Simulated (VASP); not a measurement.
# CuS (F-43m) in VASP: a series of runs, part 2 of 2

VASP 6.6.1. Earlier steps stand in the parts before.

## 4. Single point, PBEsol, collinear spin (19.92 Å³/atom)

This run uses another cell than the first one, of 19.92 Å³/atom.

Input file INCAR:

```
SYSTEM = CuS
PREC = Accurate ; ENCUT = 520
EDIFF = 1E-7 ; ISMEAR = 0
SIGMA = 0.05 ; LREAL = .FALSE.
LASPH = .TRUE. ; NELM = 150
ALGO = Normal ; ISIF = 2
LWAVE = .FALSE. ; LCHARG = .FALSE.
ISPIN = 2 ; MAGMOM = 0.05 0
LORBIT = 11 ; LMAXMIX = 4
GGA = PS ; NBANDS = 20
```

Input file KPOINTS:

```
regular mesh
0
G
  10 10 10
  0 0 0
```

Input file POSCAR:

```
CuS
1.0
    0.0000000000      2.7107564153      2.7107564153
    2.7107564153      0.0000000000      2.7107564153
    2.7107564153      2.7107564153      0.0000000000
Cu S
1 1
Direct
    0.0000000000      0.0000000000      0.0000000000
    0.2500000000      0.2500000000      0.2500000000
```

Potentials or basis: VASP PAW PBE potentials, release 64 (Cu, S).

Started as:

```bash
$ cat potpaw_PBE.64/Cu/POTCAR potpaw_PBE.64/S/POTCAR > POTCAR
$ mpirun -np 1 vasp_std > vasp.out
```

OUTCAR:

```text
SYSTEM = CuS
   PREC = Accurate
   ENCUT = 520
   EDIFF = 1E-7
   ISMEAR = 0
   LREAL = .FALSE.
   LASPH = .TRUE.
   NELM = 150
   ISIF = 2
   ISPIN = 2
   LORBIT = 11
   GGA = PS

 ion  position               nearest neighbor table
   1  0.000  0.000  0.000-   2 2.35   2 2.35   2 2.35   2 2.35
   2  0.250  0.250  0.250-   1 2.35   1 2.35   1 2.35   1 2.35

  LATTYP: Found a face centered cubic cell.
 ALAT       =     5.4215128306

  Lattice vectors:

 A1 = (   0.0000000000,   2.7107564153,   2.7107564153)
 A2 = (   2.7107564153,   0.0000000000,   2.7107564153)
 A3 = (   2.7107564153,   2.7107564153,   0.0000000000)

[... 1320 lines left out ...]
 VOLUME and BASIS-vectors are now :
 -----------------------------------------------------------------------------
  energy-cutoff  :      520.00
  volume of cell :       39.84
      direct lattice vectors                 reciprocal lattice vectors
     0.000000000  2.710756415  2.710756415    -0.184450361  0.184450361  0.184450361
     2.710756415  0.000000000  2.710756415     0.184450361 -0.184450361  0.184450361
     2.710756415  2.710756415  0.000000000     0.184450361  0.184450361 -0.184450361

 POSITION                                       TOTAL-FORCE (eV/Angst)
 -----------------------------------------------------------------------------------
      0.00000      0.00000      0.00000         0.000000      0.000000      0.000000
      1.35538      1.35538      1.35538        -0.000000     -0.000000     -0.000000
 -----------------------------------------------------------------------------------
    total drift:                               -0.000000     -0.000000     -0.000000

  FREE ENERGIE OF THE ION-ELECTRON SYSTEM (eV)
  ---------------------------------------------------
  free  energy   TOTEN  =        -8.8765136874 eV

  energy  without entropy=       -8.8744227413  energy(sigma->0) =       -8.87546821

 total charge

# of ion       s       p       d       tot
------------------------------------------
    1        0.390   0.340   9.126   9.856
    2        1.331   2.274   0.000   3.604
--------------------------------------------------
tot          1.721   2.614   9.126  13.460

 magnetization (x)

# of ion       s       p       d       tot
------------------------------------------
    1       -0.000   0.000   0.000   0.000
    2        0.000   0.000   0.000   0.000
--------------------------------------------------
tot         -0.000   0.000   0.000   0.000
```

stdout:

```text
POSCAR found type information on POSCAR CuS
 POSCAR found :  2 types and       2 ions
 scaLAPACK will be used
 -----------------------------------------------------------------------------
|                                                                             |
|                                                                             |
|     You enforced a specific xc type in the INCAR file but a different       |
|     I HOPE YOU KNOW WHAT YOU ARE DOING!                                     |
|                                                                             |
 -----------------------------------------------------------------------------

 LDA part: xc-table for (Slater+PW92), standard interpolation
 POSCAR, INCAR and KPOINTS ok, starting setup
 FFT: planning ... GRIDC
 FFT: planning ... GRID_SOFT
 FFT: planning ... GRID
 WAVECAR not read
 entering main loop
```

Run time: 51 s. Hardware: 1 thread of Intel Xeon 8481C, shared host; peak memory 0.22 GiB.

Results:

```
Free energy                                           : -8.8765 eV
Pressure                                              : -11.0 GPa
Net moment                                            : 0.00 μB per cell
Valence electrons inside the program's atomic spheres : Cu 9.86; S 3.60
```

Caveat: the cell stands under tension; the PAW data sets were made with another functional, which shifts forces and pressure a little.

## 5. Single point, PBEsol, collinear spin

This run uses another cell than the first one, of 21.96 Å³/atom.

Input file INCAR:

```
PREC = Accurate
ENCUT = 520
EDIFF = 1E-7
ISMEAR = 0
SIGMA = 0.05
LREAL = False
LASPH = True
NELM = 150
ALGO = Normal
ISIF = 2
LWAVE = False
LCHARG = False
ISPIN = 2
MAGMOM = 1 0
LORBIT = 11
LMAXMIX = 4
GGA = PS
NBANDS = 20
```

Input file KPOINTS:

```
regular mesh
0
Gamma
  10 10 10
```

Input file POSCAR:

```
CuS
1.0
    0.0000000000      2.8003797457      2.8003797457
    2.8003797457      0.0000000000      2.8003797457
    2.8003797457      2.8003797457      0.0000000000
Cu S
1 1
Direct
    0.0000000000      0.0000000000      0.0000000000
    0.2500000000      0.2500000000      0.2500000000
```

Potentials or basis: VASP PAW PBE potentials, release 64 (Cu, S).

Started as:

```bash
$ cat potpaw_PBE.64/Cu/POTCAR potpaw_PBE.64/S/POTCAR > POTCAR
$ mpirun -np 1 vasp_std > vasp.out
```

OUTCAR:

```text
PREC = Accurate
   ENCUT = 520
   EDIFF = 1E-7
   ISMEAR = 0
   LREAL = False
   LASPH = True
   NELM = 150
   ISIF = 2
   ISPIN = 2
   LORBIT = 11
   GGA = PS

 ion  position               nearest neighbor table
   1  0.000  0.000  0.000-   2 2.43   2 2.43   2 2.43   2 2.43
   2  0.250  0.250  0.250-   1 2.43   1 2.43   1 2.43   1 2.43

  LATTYP: Found a face centered cubic cell.
 ALAT       =     5.6007594914

  Lattice vectors:

 A1 = (   0.0000000000,   2.8003797457,   2.8003797457)
 A2 = (   2.8003797457,   0.0000000000,   2.8003797457)
 A3 = (   2.8003797457,   2.8003797457,   0.0000000000)

Analysis of symmetry for initial positions (statically):
=====================================================================
 Subroutine PRICEL returns:
 Original cell was already a primitive cell.

 Routine SETGRP: Setting up the symmetry group for a
 face centered cubic supercell.

 Subroutine GETGRP returns: Found 24 space group operations
 (whereof 24 operations were pure point group operations)
 out of a pool of 48 trial point group operations.

The static configuration has the point symmetry T_d .

Analysis of symmetry for dynamics (positions and initial velocities):
=====================================================================
 Subroutine PRICEL returns:
 Original cell was already a primitive cell.

 Routine SETGRP: Setting up the symmetry group for a
 face centered cubic supercell.

 Subroutine GETGRP returns: Found 24 space group operations
 (whereof 24 operations were pure point group operations)
 out of a pool of 48 trial point group operations.

The dynamic configuration has the point symmetry T_d .

Analysis of structural, dynamic, and magnetic symmetry:
=====================================================================
 Subroutine PRICEL returns:
 Original cell was already a primitive cell.

 Routine SETGRP: Setting up the symmetry group for a
 face centered cubic supercell.

 Subroutine GETGRP returns: Found 24 space group operations
 (whereof 24 operations were pure point group operations)
 out of a pool of 48 trial point group operations.

The overall configuration has the point symmetry T_d .

 Subroutine INISYM returns: Found 24 space group operations
 (whereof 24 operations are pure point group operations),
 and found     1 'primitive' translations

----------------------------------------------------------------------------------------

                                     Primitive cell

  volume of cell :      43.9219

  direct lattice vectors                    reciprocal lattice vectors
     0.000000000  2.800379746  2.800379746    -0.178547213  0.178547213  0.178547213
     2.800379746  0.000000000  2.800379746     0.178547213 -0.178547213  0.178547213
     2.800379746  2.800379746  0.000000000     0.178547213  0.178547213 -0.178547213

  length of vectors
     3.960335016  3.960335016  3.960335016     0.309252845  0.309252845  0.309252845

  position of ions in fractional coordinates (direct lattice)
     0.000000000  0.000000000  0.000000000
     0.250000000  0.250000000  0.250000000

  ion indices of the primitive-cell ions
   primitive index   ion index
                 1           1
                 2           2

[... 67 lines left out ...]
   LSORBIT =      F    spin-orbit coupling
   LASPH  =      T    aspherical Exc in radial PAW
   ENCUT  =  520.0 eV  38.22 Ry    6.18 a.u.   7.36  7.36  7.36*2*pi/ulx,y,z
   NELM   =    150;   NELMIN=  2; NELMDL= -5     # of ELM steps
   EDIFF  = 0.1E-06   stopping-criterion for ELM
   LREAL  =      F    real-space projection
   EDIFFG = 0.1E-05   stopping-criterion for IOM
   NSW    =      0    number of steps for IOM
   IBRION =     -1    ionic relax: 0-MD 1-quasi-New 2-CG
   NFREE  =      0    steps in history (QN), initial steepest desc. (CG)
   ISIF   =      2    stress and relaxation
   ISYM   =      2    0-nonsym 1-usesym 2-fastsym
   POTIM  = 0.5000    time-step for ionic-motion
   TEBEG  =    0.0;   TEEND  =   0.0 temperature during run
   PSTRESS=    0.0 pullay stress
   NELECT =      17.0000    total number of electrons
   NUPDOWN=      -1.0000    fix difference up-down
   EMIN   =  10.00;   EMAX   =-10.00  energy-range for DOS
   EFERMI =   0.00;   METHOD = LEGACY
   ISMEAR =     0;   SIGMA  =   0.05  broadening in eV -4-tet -1-fermi 0-gaus
   EFERMI_NEDOS =   21; number of points for ismear=-14 and -15
   IALGO  =     38    algorithm
   IMIX   =      4    mixing-type and parameters
     AMIX     =   0.40;   BMIX     =  1.00
     AMIX_MAG =   1.60;   BMIX_MAG =  1.00
  volume/ion in A,a.u.               =      21.96       148.20
  Fermi-wavevector in a.u.,A,eV,Ry     =   1.193065  2.254566 19.366598  1.423405
  Thomas-Fermi vector in A             =   2.329089
   LORBIT       =     11    0 simple, 1 ext, 2 COOP (PROOUT), +10 PAW based schemes
   GGA     = PS    functional components
   LHFCALC =     F    Hartree Fock is set to
   AEXX    =    0.0000 exact exchange contribution
   IVDW    =     0    specifies the selected vdW correction
   LEPSILON=     F    determine dielectric tensor
   LRPA    =     F    only Hartree local field effects (RPA)
 spin polarized calculation
 Gauss-broadening in eV      SIGMA  =   0.05
  energy-cutoff  :      520.00
  volume of cell :       43.92
 maximum number of plane-waves:      1243
 NGX is ok and might be reduce to    30
   NGX = 15   NGY = 15   NGZ = 15

 number of electron      17.0000005 magnetization      -0.0035681

 number of electron      17.0000005 magnetization       0.0001931

 Free energy of the ion-electron system (eV)
  ---------------------------------------------------
  ext. energy  EPLUGINS =         0.00000000
  ---------------------------------------------------
  free energy    TOTEN  =        -8.55929059 eV

  energy without entropy =       -8.55686961  energy(sigma->0) =       -8.55808010

 E-fermi :   2.0295     XC(G=0):  -9.3336

 val. band max:        1.9802645390   @ k =   0.5000   0.2000   0.1000
 cond. band min:       2.0311484590   @ k =   0.5000   0.1000   0.0000
 fundamental gap:      0.0508839200
 Fermi energy:         2.0294589190

 spin component 1

 k-point     1 :       0.0000    0.0000    0.0000
  band No.  band energies     occupation
      1     -10.4424      1.00000
      2      -1.0983      1.00000
      3      -1.0983      1.00000
      4      -1.0983      1.00000
      5       0.1486      1.00000
      6       0.1486      1.00000
[... 541 lines left out ...]
     19      20.2677      0.00000
     20      21.2807      0.00000

 [... further k-points ...]

 spin component 2

 k-point     1 :       0.0000    0.0000    0.0000
  band No.  band energies     occupation
      1     -10.4425      1.00000
      2      -1.0981      1.00000
      3      -1.0981      1.00000
      4      -1.0981      1.00000
      5       0.1489      1.00000
      6       0.1489      1.00000
[... 541 lines left out ...]
     19      20.2677      0.00000
     20      21.2807      0.00000

 [... further k-points ...]

------------------------ aborting loop because EDIFF is reached ----------------------------------------

  FORCE on cell =-STRESS in cart. coord.  units (eV):
  Direction    XX          YY          ZZ          XY          YZ          ZX
  --------------------------------------------------------------------------------------
  -------------------------------------------------------------------------------------
  Total       -3.7626980     -3.7626980     -3.7626980      0.0000000     -0.0000000      0.0000000
  in kB     -137.2553117   -137.2553117   -137.2553117      0.0000000     -0.0000000      0.0000000
  external PRESSURE =    -137.2553117 kB  Pullay stress =       0.0000000 kB

 VOLUME and BASIS-vectors are now :
 -----------------------------------------------------------------------------
  energy-cutoff  :      520.00
  volume of cell :       43.92
      direct lattice vectors                 reciprocal lattice vectors
     0.000000000  2.800379746  2.800379746    -0.178547213  0.178547213  0.178547213
     2.800379746  0.000000000  2.800379746     0.178547213 -0.178547213  0.178547213
     2.800379746  2.800379746  0.000000000     0.178547213  0.178547213 -0.178547213

 POSITION                                       TOTAL-FORCE (eV/Angst)
 -----------------------------------------------------------------------------------
      0.00000      0.00000      0.00000         0.000000     -0.000000      0.000000
      1.40019      1.40019      1.40019        -0.000000      0.000000     -0.000000
 -----------------------------------------------------------------------------------
    total drift:                               -0.000001     -0.000001     -0.000001

  FREE ENERGIE OF THE ION-ELECTRON SYSTEM (eV)
  ---------------------------------------------------
  free  energy   TOTEN  =        -8.5592905885 eV

  energy  without entropy=       -8.5568696067  energy(sigma->0) =       -8.55808010

 total charge

# of ion       s       p       d       tot
------------------------------------------
    1        0.360   0.280   9.129   9.768
    2        1.335   2.241   0.000   3.576
--------------------------------------------------
tot          1.695   2.521   9.129  13.344

 magnetization (x)

# of ion       s       p       d       tot
------------------------------------------
    1        0.000   0.000   0.000   0.000
    2       -0.000   0.000   0.000   0.000
--------------------------------------------------
tot          0.000   0.000   0.000   0.000
```

OSZICAR:

```text
N       E                     dE             d eps       ncg     rms          rms(c)
DAV:   1     0.102610263047E+03    0.10261E+03   -0.73738E+03  3852   0.987E+02
DAV:   2    -0.523636387063E+00   -0.10313E+03   -0.89693E+02  3896   0.218E+02
DAV:   3    -0.100717770290E+02   -0.95481E+01   -0.89396E+01  4640   0.661E+01
DAV:   4    -0.103136560214E+02   -0.24188E+00   -0.24078E+00  4620   0.966E+00
DAV:   5    -0.103192607232E+02   -0.56047E-02   -0.56035E-02  4700   0.170E+00    0.109E+01
DAV:   6    -0.108825306906E+02   -0.56327E+00   -0.22570E+01  4360   0.103E+02    0.122E+01
DAV:   7    -0.856381357648E+01    0.23187E+01   -0.56727E+00  4924   0.538E+01    0.248E+00
DAV:   8    -0.857624406613E+01   -0.12430E-01   -0.48438E-01  5564   0.143E+01    0.146E+00
DAV:   9    -0.855578741103E+01    0.20457E-01   -0.11206E-01  5560   0.666E+00    0.101E+00
DAV:  10    -0.855857048389E+01   -0.27831E-02   -0.47395E-03  5764   0.873E-01    0.536E-01
DAV:  11    -0.855936798930E+01   -0.79751E-03   -0.31802E-03  5300   0.129E+00    0.130E-01
DAV:  12    -0.855925213518E+01    0.11585E-03   -0.36246E-04  5288   0.385E-01    0.828E-02
DAV:  13    -0.855928382433E+01   -0.31689E-04   -0.58977E-05  5412   0.120E-01    0.324E-02
DAV:  14    -0.855929065238E+01   -0.68280E-05   -0.11802E-05  5256   0.526E-02    0.118E-02
DAV:  15    -0.855929060066E+01    0.51718E-07   -0.14117E-06  5652   0.120E-02    0.476E-03
DAV:  16    -0.855929058852E+01    0.12147E-07   -0.30143E-07  4208   0.115E-02
   1 F= -.85592906E+01 E0= -.85580801E+01  d E =-.242098E-02  mag=     0.0002
```

Run time: 54 s. Hardware: 1 thread of Intel Xeon 8481C, shared host; peak memory 0.22 GiB.

Results:

```yaml
Free_energy: -8.5593 eV
Pressure: -13.7 GPa
Net_moment: 0.00 μB per cell
Valence_electrons_inside_the_program's_atomic_spheres: Cu 9.77; S 3.58
```

Caveat: the cell stands under tension; the PAW data sets were made with another functional, which shifts forces and pressure a little.

## 6. The runs side by side

| cell | gap on the mesh (eV) | pressure (GPa) | moment (μB) |
| --- | --- | --- | --- |
| a = 3.671 Å, angles 60.0°, 2 atoms | none | -3.4 | 0.00 |
| a = 3.701 Å, angles 60.0°, 2 atoms | none | -5.3 | 0.00 |
| a = 3.834 Å, angles 60.0°, 2 atoms | none | -11.0 | 0.00 |
| a = 3.960 Å, angles 60.0°, 2 atoms | none | -13.7 | 0.00 |

Alike in all rows: task single point; level PBEsol; potentials or basis VASP PAW PBE potentials, release 64 (Cu, S); spin collinear; k mesh 10 × 10 × 10; cutoff (eV) 520; smearing gaussian 0.05 eV.

Caveats: the cell stands under tension; the PAW data sets were made with another functional, which shifts forces and pressure a little.

Absolute energies hang on the potentials; compare differences alone.

The gap in the log of VASP goes by the Fermi energy; the results here count the filled bands.